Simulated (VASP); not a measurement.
These are PBE GGA, VASP's PBE PAW potentials (set 64) (plane waves; VASP) values and carry that method's errors.

VASP ran on this input.

### INCAR
```
SYSTEM = TlBr
PREC = Accurate
ENCUT = 500
EDIFF = 1E-6
NELM = 100
ALGO = Normal
LREAL = .FALSE.
LASPH = .TRUE.
ISMEAR = 0
SIGMA = 0.05
GGA = PE
LMAXMIX = 4
LWAVE = .FALSE.
LCHARG = .FALSE.
IBRION = 2
ISIF = 3
NSW = 40
EDIFFG = -0.02
PSTRESS = 300
```

### POSCAR
```
TlBr
1
    3.5676648862     0.0000000000     0.0000000000
    0.0000000000     3.5676648862     0.0000000000
    0.0000000000     0.0000000000     3.5676648862
Tl Br
1 1
Direct
  0.0000000000   0.0000000000   0.0000000000
  0.5000000000   0.5000000000   0.5000000000
```

File KPOINTS:
```
Automatic mesh
0
Gamma
7 7 7
0 0 0
```

POTCAR, in this order: Tl_d Br (PBE.64 set). Program: vasp_std.

What VASP printed:

File OSZICAR:
```
       N       E                     dE             d eps       ncg     rms          rms(c)
DAV:   1     0.956531771993E+02    0.95653E+02   -0.10223E+04   600   0.126E+03
DAV:   2    -0.146030006807E+01   -0.97113E+02   -0.94646E+02   668   0.254E+02
DAV:   3    -0.476018037711E+01   -0.32999E+01   -0.32950E+01   638   0.420E+01
DAV:   4    -0.477569157813E+01   -0.15511E-01   -0.15510E-01   638   0.353E+00
DAV:   5    -0.477582843318E+01   -0.13686E-03   -0.13686E-03   650   0.325E-01    0.693E+00
DAV:   6    -0.465637551651E+01    0.11945E+00   -0.21348E-01   572   0.329E+00    0.420E+00
DAV:   7    -0.464665394495E+01    0.97216E-02   -0.99153E-02   620   0.195E+00    0.120E+00
DAV:   8    -0.464594893783E+01    0.70501E-03   -0.12977E-02   572   0.955E-01    0.117E-01
DAV:   9    -0.464594049272E+01    0.84451E-05   -0.61509E-04   632   0.220E-01    0.469E-02
DAV:  10    -0.464596698939E+01   -0.26497E-04   -0.13416E-04   626   0.901E-02    0.150E-02
DAV:  11    -0.464596530006E+01    0.16893E-05   -0.37748E-05   584   0.545E-02    0.705E-03
DAV:  12    -0.464596518780E+01    0.11226E-06   -0.31269E-06   596   0.157E-02
   1 F= 0.38568519E+01 E0= 0.38568519E+01  d E =0.385685E+01
       N       E                     dE             d eps       ncg     rms          rms(c)
DAV:   1    -0.109997328781E+02   -0.63538E+01   -0.14702E+02   572   0.109E+02    0.190E+01
DAV:   2    -0.375245016744E+01    0.72473E+01   -0.16810E+01   560   0.498E+01    0.574E+00
DAV:   3    -0.281747750678E+01    0.93497E+00   -0.26223E+00   584   0.169E+01    0.270E+00
DAV:   4    -0.280344751327E+01    0.14030E-01   -0.97206E-02   626   0.284E+00    0.150E+00
DAV:   5    -0.280433474426E+01   -0.88723E-03   -0.11650E-02   602   0.103E+00    0.481E-01
DAV:   6    -0.280528254050E+01   -0.94780E-03   -0.20380E-03   626   0.447E-01    0.163E-01
DAV:   7    -0.280532082036E+01   -0.38280E-04   -0.13127E-04   650   0.107E-01    0.227E-02
DAV:   8    -0.280532118626E+01   -0.36590E-06   -0.68763E-06   590   0.268E-02
   2 F= 0.40678331E+01 E0= 0.40686563E+01  d E =0.210981E+00
       N       E                     dE             d eps       ncg     rms          rms(c)
DAV:   1    -0.704286839238E+01   -0.42375E+01   -0.59025E+01   572   0.791E+01    0.997E+00
DAV:   2    -0.460141857582E+01    0.24414E+01   -0.39810E+00   560   0.189E+01    0.439E+00
DAV:   3    -0.413654694559E+01    0.46487E+00   -0.14493E+00   566   0.112E+01    0.377E+00
DAV:   4    -0.412629204175E+01    0.10255E-01   -0.33680E-02   578   0.158E+00    0.936E-01
DAV:   5    -0.412385961053E+01    0.24324E-02   -0.13083E-02   632   0.120E+00    0.143E-01
DAV:   6    -0.412379304386E+01    0.66567E-04   -0.47293E-04   596   0.178E-01    0.609E-02
DAV:   7    -0.412379886381E+01   -0.58200E-05   -0.18808E-05   602   0.368E-02    0.258E-02
DAV:   8    -0.412379742699E+01    0.14368E-05   -0.23899E-05   584   0.550E-02    0.919E-03
DAV:   9    -0.412379668094E+01    0.74605E-06   -0.27424E-06   450   0.186E-02
   3 F= 0.37371674E+01 E0= 0.37371674E+01  d E =-.119684E+00
       N       E                     dE             d eps       ncg     rms          rms(c)
DAV:   1    -0.409699414512E+01    0.26803E-01   -0.46786E-02   572   0.206E+00    0.278E-01
DAV:   2    -0.409494107676E+01    0.20531E-02   -0.37722E-03   572   0.608E-01    0.111E-01
DAV:   3    -0.409459844272E+01    0.34263E-03   -0.12220E-03   584   0.334E-01    0.798E-02
DAV:   4    -0.409459873842E+01   -0.29570E-06   -0.33777E-05   578   0.500E-02    0.168E-02
DAV:   5    -0.409459903659E+01   -0.29817E-06   -0.67135E-06   590   0.280E-02
   4 F= 0.37368544E+01 E0= 0.37368544E+01  d E =-.119997E+00
```

OUTCAR:
```
------------------------ aborting loop because EDIFF is reached ----------------------------------------
  FORCE on cell =-STRESS in cart. coord.  units (eV):
  Direction    XX          YY          ZZ          XY          YZ          ZX
  --------------------------------------------------------------------------------------
  Total        7.8241534      7.8241534      7.8241534      0.0000000     -0.0000000      0.0000000
  in kB      299.7203591    299.7203591    299.7203591      0.0000000     -0.0000000      0.0000000
  external PRESSURE =      -0.2796409 kB  Pullay stress =     300.0000000 kB
  volume of cell :       41.82
      direct lattice vectors                 reciprocal lattice vectors
     3.471180775 -0.000000000  0.000000000     0.288086408  0.000000000  0.000000000
    -0.000000000  3.471180775  0.000000000     0.000000000  0.288086408  0.000000000
    -0.000000000  0.000000000  3.471180775    -0.000000000 -0.000000000  0.288086408
  FREE ENERGIE OF THE ION-ELECTRON SYSTEM (eV)
  ---------------------------------------------------
  free  energy   TOTEN  =        -4.0945990366 eV

  energy  without entropy=       -4.0945990366  energy(sigma->0) =       -4.09459904
  enthalpy is  TOTEN    =         3.7368543564 eV   P V=        7.8314533930

 reached required accuracy - stopping structural energy minimisation
```
(Selected blocks of OUTCAR.)

CONTCAR:
```
TlBr
   1.00000000000000
     3.4711807748362982   -0.0000000000000000    0.0000000000000000
    -0.0000000000000000    3.4711807748362982    0.0000000000000000
    -0.0000000000000000    0.0000000000000000    3.4711807748362982
  Tl              Br
     1     1
Direct
     0.0000000000000000    0.0000000000000000    0.0000000000000000
     0.5000000000000000    0.5000000000000000    0.5000000000000000
```

Energy and stress use the plane-wave basis of the starting cell.

The compound is TlBr in the CsCl type structure. This run relaxes it under an external pressure of 30 GPa. Symmetry was kept, so distortions that lower it aren't found.
